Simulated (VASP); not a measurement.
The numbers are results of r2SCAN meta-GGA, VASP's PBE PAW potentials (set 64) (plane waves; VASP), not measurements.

Gaps are without spin-orbit coupling.

Problem. Order these relaxed crystals by band gap, smallest first: Si2Mo, P6_222 (180); TlGaSe2, I4/mcm (140); SnO2, Pnnm (58); TlI, Pm-3m (221).

Solution. Si2Mo, P6_222 (180) (0.15 eV), TlGaSe2, I4/mcm (140) (0.84 eV), SnO2, Pnnm (58) (1.73 eV), TlI, Pm-3m (221) (2.07 eV)
